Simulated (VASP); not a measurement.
# TiNb3 (Pm-3m) in VASP: notebook

Runs on TiNb3. Level: PBEsol+D3(BJ). Tasks: single point.

All numbers are computed with VASP 6.6.1; they aren't measurements. Logs are shortened: lines on timing, memory, paths and dates and some standing lists are left out, and cuts for length are marked.

## (1) The cell of the first run

It takes space group Pm-3m (No. 221, cubic). The conventional cell has a = 4.089 Å, b = 4.089 Å, c = 4.089 Å, α = 90.00°, β = 90.00°, γ = 90.00°. Within 3.8 Å of Nb (site symmetry 4/mmm) lie 8 Nb at 2.89 Å and 4 Ti at 2.89 Å. Within 3.8 Å of Ti (site symmetry m-3m) lie 12 Nb at 2.89 Å.

## (2) Single point, PBEsol+D3(BJ)

The input, INCAR:

```
PREC = Accurate
ENCUT = 500
EDIFF = 1E-6
ISMEAR = 1
SIGMA = 0.05
LREAL = F
LASPH = T
NELM = 120
ALGO = Normal
ISIF = 2
LWAVE = F
LCHARG = T
GGA = PS
IVDW = 12
LELF = T
LVHAR = T
NBANDS = 34
GGA_COMPAT = F
```

The input, KPOINTS:

```
Automatic mesh
0
Gamma
  6 6 6
```

The input, POSCAR:

```
TiNb3
1.0
    4.0893749322      0.0000000000      0.0000000000
    0.0000000000      4.0893749322      0.0000000000
    0.0000000000      0.0000000000      4.0893749322
Nb Ti
3 1
Direct
    0.0000000000      0.0000000000      0.0000000000
    0.0000000000      0.5000000000      0.5000000000
    0.5000000000      0.0000000000      0.5000000000
    0.5000000000      0.5000000000      0.0000000000
```

Potentials or basis: VASP PAW PBE potentials, release 64 (Nb_sv, Ti_sv).

On the command line:

```console
$ cat potpaw_PBE.64/Nb_sv/POTCAR potpaw_PBE.64/Ti_sv/POTCAR > POTCAR
$ mpirun -np 1 vasp_std > vasp.out
```

OUTCAR:

```text
PREC = Accurate
   ENCUT = 500
   EDIFF = 1E-6
   ISMEAR = 1
   LREAL = F
   LASPH = T
   NELM = 120
   ISIF = 2
   GGA = PS
   IVDW = 12
 IVDW          = 12

 ion  position               nearest neighbor table
   1  0.000  0.000  0.000-   2 2.89   3 2.89   4 2.89   2 2.89   3 2.89   2 2.89   4 2.89   2 2.89
                             3 2.89   4 2.89   3 2.89   4 2.89
   2  0.000  0.500  0.500-   1 2.89   3 2.89   4 2.89   1 2.89   4 2.89   1 2.89   3 2.89   1 2.89
                             3 2.89   4 2.89   4 2.89   3 2.89
   3  0.500  0.000  0.500-   1 2.89   2 2.89   4 2.89   1 2.89   4 2.89   2 2.89   4 2.89   4 2.89
                             1 2.89   2 2.89   1 2.89   2 2.89
   4  0.500  0.500  0.000-   1 2.89   2 2.89   3 2.89   2 2.89   3 2.89   1 2.89   3 2.89   3 2.89
                             1 2.89   2 2.89   2 2.89   1 2.89

  LATTYP: Found a simple cubic cell.
 ALAT       =     4.0893749322

  Lattice vectors:

 A1 = (   4.0893749322,   0.0000000000,   0.0000000000)
 A2 = (   0.0000000000,   4.0893749322,   0.0000000000)
 A3 = (   0.0000000000,   0.0000000000,   4.0893749322)

Analysis of symmetry for initial positions (statically):
=====================================================================
 Subroutine PRICEL returns:
 Original cell was already a primitive cell.

 Routine SETGRP: Setting up the symmetry group for a
 simple cubic supercell.

 Subroutine GETGRP returns: Found 48 space group operations
 (whereof 16 operations were pure point group operations)
 out of a pool of 48 trial point group operations.

The static configuration has the point symmetry D_4h.
 The point group associated with its full space group is O_h .

Analysis of symmetry for dynamics (positions and initial velocities):
=====================================================================
 Subroutine PRICEL returns:
 Original cell was already a primitive cell.

 Routine SETGRP: Setting up the symmetry group for a
 simple cubic supercell.

 Subroutine GETGRP returns: Found 48 space group operations
 (whereof 16 operations were pure point group operations)
 out of a pool of 48 trial point group operations.

The dynamic configuration has the point symmetry D_4h.
 The point group associated with its full space group is O_h .

 Subroutine INISYM returns: Found 48 space group operations
 (whereof 16 operations are pure point group operations),
 and found     1 'primitive' translations

[... 94 lines left out ...]
   LREAL  =      F    real-space projection
   EDIFFG = 0.1E-04   stopping-criterion for IOM
   NSW    =      0    number of steps for IOM
   IBRION =     -1    ionic relax: 0-MD 1-quasi-New 2-CG
   NFREE  =      0    steps in history (QN), initial steepest desc. (CG)
   ISIF   =      2    stress and relaxation
   ISYM   =      2    0-nonsym 1-usesym 2-fastsym
   POTIM  = 0.5000    time-step for ionic-motion
   TEBEG  =    0.0;   TEEND  =   0.0 temperature during run
   PSTRESS=    0.0 pullay stress
   NELECT =      51.0000    total number of electrons
   NUPDOWN=      -1.0000    fix difference up-down
   EMIN   =  10.00;   EMAX   =-10.00  energy-range for DOS
   EFERMI =   0.00;   METHOD = LEGACY
   ISMEAR =     1;   SIGMA  =   0.05  broadening in eV -4-tet -1-fermi 0-gaus
   EFERMI_NEDOS =   21; number of points for ismear=-14 and -15
   IALGO  =     38    algorithm
   IMIX   =      4    mixing-type and parameters
     AMIX     =   0.40;   BMIX     =  1.00
     AMIX_MAG =   1.60;   BMIX_MAG =  1.00
  volume/ion in A,a.u.               =      17.10       115.37
  Fermi-wavevector in a.u.,A,eV,Ry     =   1.484595  2.805478 29.987539  2.204022
  Thomas-Fermi vector in A             =   2.598112
   LORBIT       =      0    0 simple, 1 ext, 2 COOP (PROOUT), +10 PAW based schemes
   GGA     = PS    functional components
   LHFCALC =     F    Hartree Fock is set to
   AEXX    =    0.0000 exact exchange contribution
   IVDW    =    12    specifies the selected vdW correction
   LEPSILON=     F    determine dielectric tensor
   LRPA    =     F    only Hartree local field effects (RPA)
 non-spin polarized calculation
 Methfessel and Paxton  Order N= 1 SIGMA  =   0.05
  energy-cutoff  :      500.00
  volume of cell :       68.39
 maximum number of plane-waves:      1755
 NGX is ok and might be reduce to    30
   NGX = 15   NGY = 15   NGZ = 15

 number of electron      51.0000006 magnetization

 Free energy of the ion-electron system (eV)
  ---------------------------------------------------
  ext. energy  EPLUGINS =         0.00000000
  ---------------------------------------------------
  free energy    TOTEN  =       -40.17275807 eV

  energy without entropy =      -40.17329002  energy(sigma->0) =      -40.17293539

 E-fermi :  11.2469     XC(G=0): -12.6166

 val. band max:       11.1891790540   @ k =   0.3333   0.1667   0.1667
 cond. band min:      11.2477579802   @ k =   0.3333   0.1667   0.0000
 fundamental gap:      0.0585789262
 Fermi energy:        11.2469044671

 k-point     1 :       0.0000    0.0000    0.0000
  band No.  band energies     occupation
      1     -45.2153      2.00000
      2     -43.2921      2.00000
      3     -43.0162      2.00000
      4     -43.0162      2.00000
      5     -21.6405      2.00000
      6     -21.6405      2.00000
[... 729 lines left out ...]
     33      15.5243      0.00000
     34      15.5472      0.00000

------------------------ aborting loop because EDIFF is reached ----------------------------------------

 Edisp (eV)   -2.97646

 E8    (eV) :    -2.1074

  FORCE on cell =-STRESS in cart. coord.  units (eV):
  Direction    XX          YY          ZZ          XY          YZ          ZX
  --------------------------------------------------------------------------------------
  -------------------------------------------------------------------------------------
  Total      -0.80277    -0.80277    -0.80277     0.00000     0.00000    -0.00000
  in kB     -18.80752   -18.80752   -18.80752     0.00000     0.00000    -0.00000
  external pressure =      -18.81 kB  Pullay stress =        0.00 kB

 VOLUME and BASIS-vectors are now :
 -----------------------------------------------------------------------------
  energy-cutoff  :      500.00
  volume of cell :       68.39
      direct lattice vectors                 reciprocal lattice vectors
     4.089374932  0.000000000  0.000000000     0.244536150  0.000000000  0.000000000
     0.000000000  4.089374932  0.000000000     0.000000000  0.244536150  0.000000000
     0.000000000  0.000000000  4.089374932     0.000000000  0.000000000  0.244536150

 POSITION                                       TOTAL-FORCE (eV/Angst)
 -----------------------------------------------------------------------------------
      0.00000      0.00000      0.00000         0.000000      0.000000      0.000000
      0.00000      2.04469      2.04469         0.000000      0.000000      0.000000
      2.04469      0.00000      2.04469         0.000000      0.000000      0.000000
      2.04469      2.04469      0.00000         0.000000      0.000000      0.000000
 -----------------------------------------------------------------------------------
    total drift:                                0.000000      0.000000     -0.000000

  FREE ENERGIE OF THE ION-ELECTRON SYSTEM (eV)
  ---------------------------------------------------
  free  energy   TOTEN  =       -43.1492199309 eV

  energy  without entropy=      -43.1497518770  energy(sigma->0) =      -43.14939725
```

stdout:

```text
POSCAR found type information on POSCAR NbTi
 POSCAR found :  2 types and       4 ions
 scaLAPACK will be used
 -----------------------------------------------------------------------------
|                                                                             |
|                                                                             |
|     You enforced a specific xc type in the INCAR file but a different       |
|     I HOPE YOU KNOW WHAT YOU ARE DOING!                                     |
|                                                                             |
 -----------------------------------------------------------------------------

 LDA part: xc-table for (Slater+PW92), standard interpolation
 POSCAR, INCAR and KPOINTS ok, starting setup
 FFT: planning ... GRIDC
 FFT: planning ... GRID_SOFT
 FFT: planning ... GRID
 WAVECAR not read
 entering main loop
```

It took 56 s on 1 thread of AMD EPYC 7R43 (Zen 3), shared host; peak memory 0.16 GiB.

What came out:

- Free energy: -43.1492 eV
- Pressure: -1.9 GPa
- Dispersion energy per atom: -0.744 eV

Caveat: three body term missing; the PAW data sets were made with another functional, which shifts forces and pressure a little; pairwise dispersion overbinds metals, which lowers pressure and volume.

## (3) Single point, PBEsol+D3(BJ)

This run uses another cell than the first one, of 18.19 Å³/atom, 1.064 times its volume.

The input, INCAR:

```
ALGO = Normal
EDIFF = 1E-6
ENCUT = 500
GGA = PS
GGA_COMPAT = False
ISIF = 2
ISMEAR = 1
IVDW = 12
LASPH = True
LCHARG = True
LELF = True
LREAL = False
LVHAR = True
LWAVE = False
NBANDS = 34
NELM = 120
PREC = Accurate
SIGMA = 0.05
```

The input, KPOINTS:

```
k-points
0
Gamma
  6 6 6
```

The input, POSCAR:

```
TiNb3
1.0
    4.1750000000      0.0000000000      0.0000000000
    0.0000000000      4.1750000000      0.0000000000
    0.0000000000      0.0000000000      4.1750000000
Nb Ti
3 1
Direct
    0.0000000000      0.0000000000      0.0000000000
    0.0000000000      0.5000000000      0.5000000000
    0.5000000000      0.0000000000      0.5000000000
    0.5000000000      0.5000000000      0.0000000000
```

Potentials or basis: VASP PAW PBE potentials, release 64 (Nb_sv, Ti_sv).

On the command line:

```console
$ cat potpaw_PBE.64/Nb_sv/POTCAR potpaw_PBE.64/Ti_sv/POTCAR > POTCAR
$ mpirun -np 1 vasp_std > vasp.out
```

Wall time 53 s (1 thread of AMD EPYC 7R43 (Zen 3), shared host); peak memory 0.16 GiB.

Results (log left out):

| Item | Value |
| --- | --- |
| Free energy | -42.9673 eV |
| Pressure | -11.2 GPa |
| Dispersion energy per atom | -0.699 eV |

Levels at points of the mesh, in eV from the Fermi level:
```csv
k point,band 21,band 22,band 23,band 24,band 25,band 26,band 27,band 28,band 29,band 30
"(0.00, 0.00, 0.00)",-3.03,-3.03,-3.03,0.31,0.31,0.31,2.56,2.56,3.40,3.40
"(0.50, 0.00, 0.00)",-1.96,-1.33,-1.25,-1.25,-0.71,-0.71,0.69,0.80,1.81,1.85
"(0.50, 0.50, 0.00)",-1.45,-1.14,-1.04,-1.04,-0.76,-0.76,-0.76,-0.35,1.38,1.38
"(0.50, 0.50, 0.50)",-0.05,-0.05,-0.05,0.12,0.12,0.12,0.35,0.35,1.09,1.09
```

Caveat: three body term missing; the PAW data sets were made with another functional, which shifts forces and pressure a little; pairwise dispersion overbinds metals, which lowers pressure and volume.
